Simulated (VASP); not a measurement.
Level of theory: PBE GGA with D3 dispersion (Becke-Johnson damping), VASP's PBE PAW potentials (set 64) (plane waves; VASP).

Input for VASP

**INCAR**
```
# general
SYSTEM  = HfS2, 2 layers
PREC    = Normal
ENCUT   = 400
LREAL   = .FALSE.
LASPH   = .TRUE.
SYMPREC = 1E-4

# electronic loop
EDIFF   = 1E-5
NELM    = 100
NELMIN  = 4
ALGO    = Normal
LMAXMIX = 6

# smearing
ISMEAR  = 0
SIGMA   = 0.05

# functional
GGA     = PE
IVDW    = 12

# ions
IBRION  = 2
NSW     = 60
ISIF    = 4
EDIFFG  = -0.03

# output
LWAVE   = .TRUE.
LCHARG  = .FALSE.
```

**KPOINTS**
```
K-points
0
G
  12 12 1
0 0 0
```

File POSCAR:
```
HfS2, 2 layers
1.0
  3.6300000000   0.0000000000   0.0000000000
 -1.8150000000   3.1436720000   0.0000000000
  0.0000000000   0.0000000000  24.7750000000
S Hf
4 2
Direct
  0.6666670000   0.3333330000   0.3229060000
  0.3333330000   0.6666670000   0.4409690000
  0.6666670000   0.3333330000   0.5590310000
  0.3333330000   0.6666670000   0.6770940000
  0.0000000000   0.0000000000   0.3819370000
  0.0000000000   0.0000000000   0.6180630000
```

POTCAR, in this order: S Hf_pv (PBE.64 set). Program: vasp_std.

The run wrote:

### OUTCAR
```
 ion  position               nearest neighbor table
   1  0.667  0.333  0.323-   5 2.56   5 2.56   5 2.56
   2  0.333  0.667  0.441-   5 2.56   5 2.56   5 2.56
   3  0.667  0.333  0.559-   6 2.56   6 2.56   6 2.56
   4  0.333  0.667  0.677-   6 2.56   6 2.56   6 2.56
   5  0.000  0.000  0.382-   1 2.56   1 2.56   1 2.56   2 2.56   2 2.56   2 2.56
   6  0.000  0.000  0.618-   4 2.56   4 2.56   4 2.56   3 2.56   3 2.56   3 2.56
  LATTYP: Found a hexagonal cell.
 ALAT       =     3.6300000000
 C/A-ratio  =     6.8250688705
 Subroutine PRICEL returns:
 Original cell was already a primitive cell.
 Subroutine GETGRP returns: Found 12 space group operations
The static configuration has the point symmetry D_3d.
The dynamic configuration has the point symmetry D_3d.
 Subroutine INISYM returns: Found 12 space group operations
 Subroutine IBZKPT returns following result:
 Found     19 irreducible k-points:

 Following reciprocal coordinates:
            Coordinates               Weight
  0.000000  0.000000  0.000000      1.000000
  0.083333  0.000000  0.000000      6.000000
  0.166667  0.000000  0.000000      6.000000
  0.250000  0.000000  0.000000      6.000000
  0.333333  0.000000  0.000000      6.000000
  0.416667 -0.000000  0.000000      6.000000
  0.500000  0.000000  0.000000      3.000000
  0.083333  0.083333  0.000000      6.000000
  0.166667  0.083333  0.000000     12.000000
  0.250000  0.083333  0.000000     12.000000
  0.333333  0.083333  0.000000     12.000000
  0.416667  0.083333  0.000000     12.000000
  0.166667  0.166667  0.000000      6.000000
  0.250000  0.166667  0.000000     12.000000
  0.333333  0.166667  0.000000     12.000000
  0.416667  0.166667  0.000000      6.000000
  0.250000  0.250000  0.000000      6.000000
  0.333333  0.250000  0.000000     12.000000
  0.333333  0.333333  0.000000      2.000000
...
```

### OSZICAR
```
       N       E                     dE             d eps       ncg     rms          rms(c)
DAV:   1     0.248929814201E+03    0.24893E+03   -0.18504E+04  1220   0.112E+03
DAV:   2    -0.222705703113E+02   -0.27120E+03   -0.26783E+03  1294   0.254E+02
DAV:   3    -0.486735318340E+02   -0.26403E+02   -0.25785E+02  1140   0.758E+01
DAV:   4    -0.494867758430E+02   -0.81324E+00   -0.81143E+00  1390   0.149E+01
DAV:   5    -0.495024682029E+02   -0.15692E-01   -0.15688E-01  1310   0.204E+00    0.684E+01
DAV:   6    -0.459912400991E+02    0.35112E+01   -0.12340E+01  1026   0.139E+01    0.497E+01
DAV:   7    -0.460465531153E+02   -0.55313E-01   -0.53110E+00  1172   0.116E+01    0.840E+00
DAV:   8    -0.458069320788E+02    0.23962E+00   -0.11068E+00  1062   0.546E+00    0.423E+00
DAV:   9    -0.458056466534E+02    0.12854E-02   -0.22044E-01  1380   0.209E+00    0.199E+00
DAV:  10    -0.458023753506E+02    0.32713E-02   -0.38879E-02  1148   0.790E-01    0.677E-01
DAV:  11    -0.458016281085E+02    0.74724E-03   -0.65756E-03  1312   0.364E-01    0.167E-01
DAV:  12    -0.458016679487E+02   -0.39840E-04   -0.42988E-04  1498   0.101E-01    0.349E-01
DAV:  13    -0.458016610203E+02    0.69284E-05   -0.20130E-04  1208   0.596E-02    0.643E-02
DAV:  14    -0.458017089371E+02   -0.47917E-04   -0.64573E-05   962   0.347E-02    0.244E-02
DAV:  15    -0.458017804897E+02   -0.71553E-04   -0.24243E-05   900   0.194E-02    0.250E-02
DAV:  16    -0.458018823198E+02   -0.10183E-03   -0.20339E-05   850   0.149E-02    0.130E-02
DAV:  17    -0.458019072646E+02   -0.24945E-04   -0.30300E-06   656   0.578E-03    0.115E-02
DAV:  18    -0.458019348966E+02   -0.27632E-04   -0.34319E-06   664   0.531E-03    0.175E-03
DAV:  19    -0.458019549732E+02   -0.20077E-04   -0.94954E-07   566   0.373E-03    0.430E-03
DAV:  20    -0.458019686781E+02   -0.13705E-04   -0.43195E-07   560   0.236E-03    0.430E-03
DAV:  21    -0.458019800498E+02   -0.11372E-04   -0.44353E-07   554   0.174E-03    0.348E-03
DAV:  22    -0.458019877429E+02   -0.76932E-05   -0.44949E-07   554   0.164E-03
   1 F= -.47461877E+02 E0= -.47461877E+02  d E =-.474619E+02
       N       E                     dE             d eps       ncg     rms          rms(c)
DAV:   1    -0.458056999723E+02   -0.37199E-02   -0.64255E-01  1004   0.364E+00    0.103E+00
DAV:   2    -0.458077713019E+02   -0.20713E-02   -0.32841E-02  1096   0.947E-01    0.612E-01
DAV:   3    -0.458074999226E+02    0.27138E-03   -0.13500E-03  1354   0.193E-01    0.255E-01
DAV:   4    -0.458074511589E+02    0.48764E-04   -0.30763E-04  1184   0.804E-02    0.908E-02
DAV:   5    -0.458074479853E+02    0.31736E-05   -0.28513E-05   926   0.303E-02
   2 F= -.47469447E+02 E0= -.47469447E+02  d E =-.757013E-02
       N       E                     dE             d eps       ncg     rms          rms(c)
DAV:   1    -0.458061938348E+02    0.12573E-02   -0.58005E-01  1008   0.346E+00    0.995E-01
DAV:   2    -0.458080518406E+02   -0.18580E-02   -0.29645E-02  1094   0.899E-01    0.584E-01
DAV:   3    -0.458077969975E+02    0.25484E-03   -0.12426E-03  1338   0.185E-01    0.239E-01
DAV:   4    -0.458077558792E+02    0.41118E-04   -0.27462E-04  1192   0.761E-02    0.830E-02
DAV:   5    -0.458077560149E+02   -0.13565E-06   -0.23965E-05   858   0.280E-02
   3 F= -.47471751E+02 E0= -.47471751E+02  d E =-.987450E-02
       N       E                     dE             d eps       ncg     rms          rms(c)
DAV:   1    -0.458121186038E+02   -0.43627E-02   -0.37802E-01  1004   0.337E+00    0.767E-01
DAV:   2    -0.458079436346E+02    0.41750E-02   -0.18331E-02  1086   0.796E-01    0.364E-01
DAV:   3    -0.458071706272E+02    0.77301E-03   -0.32395E-03  1230   0.238E-01    0.171E-01
DAV:   4    -0.458069874240E+02    0.18320E-03   -0.36195E-04  1288   0.917E-02    0.105E-01
DAV:   5    -0.458068069037E+02    0.18052E-03   -0.28756E-04  1244   0.760E-02    0.523E-02
DAV:   6    -0.458067865124E+02    0.20391E-04   -0.56291E-05  1246   0.355E-02    0.259E-02
DAV:   7    -0.458068000819E+02   -0.13569E-04   -0.11022E-05   628   0.152E-02    0.689E-03
DAV:   8    -0.458068160342E+02   -0.15952E-04   -0.36141E-06   554   0.859E-03    0.575E-03
DAV:   9    -0.458068320330E+02   -0.15999E-04   -0.21617E-06   540   0.571E-03    0.446E-03
DAV:  10    -0.458068670407E+02   -0.35008E-04   -0.62469E-06   602   0.783E-03    0.349E-03
DAV:  11    -0.458068764801E+02   -0.94393E-05   -0.73985E-07   524   0.331E-03
   4 F= -.47473677E+02 E0= -.47473677E+02  d E =-.192580E-02
       N       E                     dE             d eps       ncg     rms          rms(c)
DAV:   1    -0.458075932331E+02   -0.72619E-03   -0.15742E-01   988   0.217E+00    0.491E-01
DAV:   2    -0.458058507368E+02    0.17425E-02   -0.76631E-03  1086   0.515E-01    0.236E-01
DAV:   3    -0.458055326323E+02    0.31810E-03   -0.13548E-03  1242   0.153E-01    0.111E-01
DAV:   4    -0.458054565725E+02    0.76060E-04   -0.15105E-04  1290   0.587E-02    0.672E-02
DAV:   5    -0.458053791224E+02    0.77450E-04   -0.11785E-04  1246   0.490E-02    0.337E-02
DAV:   6    -0.458053695146E+02    0.96078E-05   -0.19166E-05   696   0.228E-02
   5 F= -.47473984E+02 E0= -.47473984E+02  d E =-.223330E-02
       N       E                     dE             d eps       ncg     rms          rms(c)
DAV:   1    -0.458051356503E+02    0.24347E-03   -0.39831E-03  1008   0.349E-01    0.787E-02
DAV:   2    -0.458050893056E+02    0.46345E-04   -0.19757E-04  1138   0.817E-02    0.360E-02
DAV:   3    -0.458050825475E+02    0.67581E-05   -0.33373E-05   960   0.242E-02    0.171E-02
DAV:   4    -0.458050836099E+02   -0.10623E-05   -0.33337E-06   542   0.106E-02
   6 F= -.47473990E+02 E0= -.47473990E+02  d E =-.223933E-02
       N       E                     dE             d eps       ncg     rms          rms(c)
DAV:   1    -0.458038879685E+02    0.11946E-02   -0.19896E-01   988   0.269E+00    0.416E-01
DAV:   2    -0.458039224186E+02   -0.34450E-04   -0.10900E-02  1064   0.623E-01    0.152E-01
DAV:   3    -0.458038359736E+02    0.86445E-04   -0.72419E-04  1300   0.160E-01    0.105E-01
DAV:   4    -0.458038064043E+02    0.29569E-04   -0.10281E-04  1262   0.477E-02    0.760E-02
DAV:   5    -0.458037854790E+02    0.20925E-04   -0.30346E-05   906   0.315E-02    0.253E-02
DAV:   6    -0.458037846781E+02    0.80089E-06   -0.19692E-05   644   0.238E-02
   7 F= -.47474184E+02 E0= -.47474184E+02  d E =-.193282E-03
       N       E                     dE             d eps       ncg     rms          rms(c)
DAV:   1    -0.458043289502E+02   -0.54347E-03   -0.21752E-02   988   0.889E-01    0.135E-01
DAV:   2    -0.458043477865E+02   -0.18836E-04   -0.11822E-03  1052   0.205E-01    0.474E-02
DAV:   3    -0.458043432135E+02    0.45729E-05   -0.73160E-05  1282   0.519E-02    0.358E-02
DAV:   4    -0.458043432939E+02   -0.80388E-07   -0.99214E-06   558   0.159E-02
   8 F= -.47474250E+02 E0= -.47474250E+02  d E =-.259594E-03
```

OUTCAR:
```
------------------------ aborting loop because EDIFF is reached ----------------------------------------
 Edisp (eV)   -1.66991
  FORCE on cell =-STRESS in cart. coord.  units (eV):
  Direction    XX          YY          ZZ          XY          YZ          ZX
  --------------------------------------------------------------------------------------
  Total      -0.27858    -0.27858    -0.39469    -0.00000     0.00000     0.00000
  in kB      -1.57872    -1.57872    -2.23673    -0.00000     0.00000     0.00000
  external pressure =       -1.80 kB  Pullay stress =        0.00 kB
  volume of cell :      282.72
      direct lattice vectors                 reciprocal lattice vectors
     3.610289099 -0.000000000 -0.000000000     0.276986128  0.159918026  0.000000000
    -1.805144550  3.126601882  0.000000000     0.000000000  0.319836051  0.000000000
    -0.000000000 -0.000000000 25.046263772     0.000000000  0.000000000  0.039926115
  FREE ENERGIE OF THE ION-ELECTRON SYSTEM (eV)
  ---------------------------------------------------
  free  energy   TOTEN  =       -47.4742500793 eV

  energy  without entropy=      -47.4742500793  energy(sigma->0) =      -47.47425008

 reached required accuracy - stopping structural energy minimisation
```
(Selected blocks of OUTCAR.)

**CONTCAR**
```
HfS2, 2 layers
   1.00000000000000
     3.6102890994474195   -0.0000000000000000   -0.0000000000000000
    -1.8051445497237097    3.1266018824518693    0.0000000000000000
    -0.0000000000000000   -0.0000000000000004   25.0462637721080625
  S               Hf
     4     2
Direct
     0.6666669999999968    0.3333330000000032    0.3240175876359377
     0.3333330000000032    0.6666669999999968    0.4400822138400129
     0.6666669999999968    0.3333330000000032    0.5599177861599870
     0.3333330000000032    0.6666669999999968    0.6759824123640623
     0.0000000000000000    0.0000000000000000    0.3821015992928131
     1.0000000000000000    0.0000000000000000    0.6178984007071869
```

**OUTCAR**
```
 val. band max:       -1.8109577275   @ k =   0.0000   0.0000   0.0000

 cond. band min:      -0.6592569404   @ k =   0.5000   0.0000   0.0000


 Fermi energy:        -1.5089411046

 k-point     1 :       0.0000    0.0000    0.0000
  band No.  band energies     occupation
      1     -32.4646      2.00000
      2     -32.4645      2.00000
      3     -32.3490      2.00000
      4     -32.3490      2.00000
      5     -32.3490      2.00000
      6     -32.3490      2.00000
      7     -14.7931      2.00000
      8     -14.6684      2.00000
      9     -13.4214      2.00000
     10     -13.2280      2.00000
     11      -6.2914      2.00000
     12      -5.7246      2.00000
     13      -4.4538      2.00000
     14      -4.4538      2.00000
     15      -4.4334      2.00000
     16      -4.4334      2.00000
     17      -3.1643      2.00000
     18      -2.2653      2.00000
     19      -1.8771      2.00000
     20      -1.8771      2.00000
     21      -1.8110      2.00000
     22      -1.8110      2.00000
     23       0.2338      0.00000
     24       0.2338      0.00000
     25       0.2549      0.00000
     26       0.2549      0.00000

 k-point     2 :       0.0833    0.0000    0.0000
  band No.  band energies     occupation
      1     -32.4619      2.00000
      2     -32.4618      2.00000
      3     -32.3629      2.00000
      4     -32.3629      2.00000
      5     -32.3521      2.00000
      6     -32.3521      2.00000
      7     -14.7111      2.00000
      8     -14.5868      2.00000
      9     -13.4214      2.00000
     10     -13.2362      2.00000
     11      -6.1990      2.00000
     12      -5.6475      2.00000
     13      -4.6732      2.00000
     14      -4.5844      2.00000
     15      -4.4145      2.00000
     16      -4.3894      2.00000
     17      -2.9209      2.00000
     18      -2.4191      2.00000
     19      -2.3274      2.00000
     20      -2.1367      2.00000
     21      -2.0841      2.00000
     22      -2.0062      2.00000
...
```

Unless said otherwise, spin-orbit coupling is left out, though it shifts the bands of the heavy elements here.

The cell is a sheet with vacuum, built from HfS2 (1T layered).
